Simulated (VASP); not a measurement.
These are PBEsol GGA, VASP's PBE PAW potentials (set 64) (plane waves; VASP) values and carry that method's errors.

VASP ran on this input.

INCAR:
```
! general
SYSTEM  =PbTiO3
PREC    =Accurate
ENCUT   =520
LREAL   =F
LASPH   =T

! electronic loop
EDIFF   =1E-7
NELM    =100
ALGO    =Normal
LMAXMIX =4

! smearing
ISMEAR  =0
SIGMA   =0.01

! functional
GGA     =PS

! ions
ISIF    =2

! output
LWAVE   =F
LCHARG  =F

! other
LCALCPOL=T
DIPOL   =0.123 0.137 0.151
```

### POSCAR
```
PbTiO3
1
    3.8817237060     0.0000000000     0.0000000000
    0.0000000000     3.8817237060     0.0000000000
    0.0000000000     0.0000000000     4.1554625782
Ti Pb O
1 1 3
Direct
  0.5000000000   0.5000000000   0.5362382115
  0.0000000000   0.0000000000   0.9997957028
  0.5000000000   0.5000000000   0.1079266304
  0.0000000000   0.5000000000   0.6150197276
  0.5000000000   0.0000000000   0.6150197276
```

### KPOINTS
```
Automatic mesh
0
Gamma
7 7 6
0 0 0
```

POTCAR, in this order: Ti_sv Pb_d O (PBE.64 set). Program: vasp_std.

The resulting files:

### OSZICAR
```
       N       E                     dE             d eps       ncg     rms          rms(c)
DAV:   1     0.585760064324E+03    0.58576E+03   -0.22813E+04  2080   0.207E+03
DAV:   2     0.480674103938E+02   -0.53769E+03   -0.52553E+03  2148   0.564E+02
DAV:   3    -0.444299547875E+02   -0.92497E+02   -0.91012E+02  3234   0.221E+02
DAV:   4    -0.491235941388E+02   -0.46936E+01   -0.46865E+01  3088   0.466E+01
DAV:   5    -0.493344163042E+02   -0.21082E+00   -0.21073E+00  3106   0.838E+00    0.244E+01
DAV:   6    -0.402430925886E+02    0.90913E+01   -0.71070E+01  3344   0.753E+01    0.102E+01
DAV:   7    -0.400078216957E+02    0.23527E+00   -0.16381E+01  2960   0.297E+01    0.722E+00
DAV:   8    -0.398283461936E+02    0.17948E+00   -0.98177E-01  2410   0.967E+00    0.323E+00
DAV:   9    -0.398398405644E+02   -0.11494E-01   -0.44091E-01  3208   0.526E+00    0.133E+00
DAV:  10    -0.398238135818E+02    0.16027E-01   -0.15859E-01  3038   0.343E+00    0.444E-01
DAV:  11    -0.398235217538E+02    0.29183E-03   -0.13776E-02  3180   0.112E+00    0.268E-01
DAV:  12    -0.398225868642E+02    0.93489E-03   -0.84997E-03  2710   0.608E-01    0.509E-02
DAV:  13    -0.398226155553E+02   -0.28691E-04   -0.67118E-04  2686   0.216E-01    0.276E-02
DAV:  14    -0.398226002214E+02    0.15334E-04   -0.17725E-04  3224   0.149E-01    0.121E-02
DAV:  15    -0.398226006731E+02   -0.45170E-06   -0.27172E-05  2798   0.393E-02    0.546E-03
DAV:  16    -0.398226009411E+02   -0.26797E-06   -0.13217E-05  3180   0.348E-02    0.710E-03
DAV:  17    -0.398226003483E+02    0.59282E-06   -0.59348E-06  3100   0.197E-02    0.169E-03
DAV:  18    -0.398226003183E+02    0.30024E-07   -0.30508E-07  1964   0.518E-03
   1 F= -.39822600E+02 E0= -.39822600E+02  d E =0.000000E+00
```

### OUTCAR
```
------------------------ aborting loop because EDIFF is reached ----------------------------------------
  FORCE on cell =-STRESS in cart. coord.  units (eV):
  Direction    XX          YY          ZZ          XY          YZ          ZX
  --------------------------------------------------------------------------------------
  Total        0.0030521      0.0030521      0.0636450      0.0000000      0.0000000      0.0000000
  in kB        0.0780988      0.0780988      1.6285686      0.0000000      0.0000000      0.0000000
  external PRESSURE =       0.5949221 kB  Pullay stress =       0.0000000 kB
  volume of cell :       62.61
      direct lattice vectors                 reciprocal lattice vectors
     3.881723706  0.000000000  0.000000000     0.257617511  0.000000000  0.000000000
     0.000000000  3.881723706  0.000000000     0.000000000  0.257617511  0.000000000
     0.000000000  0.000000000  4.155462578     0.000000000  0.000000000  0.240647096
 POSITION                                       TOTAL-FORCE (eV/Angst)
 -----------------------------------------------------------------------------------
      1.94086      1.94086      2.22832         0.000000      0.000000      0.005011
      0.00000      0.00000      4.15461         0.000000      0.000000     -0.008622
      1.94086      1.94086      0.44849        -0.000000     -0.000000      0.005716
      0.00000      1.94086      2.55569         0.000000      0.000000     -0.001052
      1.94086      0.00000      2.55569         0.000000      0.000000     -0.001052
 -----------------------------------------------------------------------------------
    total drift:                                0.000000      0.000000      0.000386
  FREE ENERGIE OF THE ION-ELECTRON SYSTEM (eV)
  ---------------------------------------------------
  free  energy   TOTEN  =       -39.8226003183 eV

  energy  without entropy=      -39.8226003183  energy(sigma->0) =      -39.82260032

            Ionic dipole moment: p[ion]=(    25.57280    23.18165    32.47824 ) |e| Angst

 Total electronic dipole moment: p[elc]=(    -0.00000    -0.00000     2.90646 ) |e| Angst
```
(Selected blocks of OUTCAR.)

The compound is PbTiO3 in the tetragonal perovskite structure. It was relaxed first.
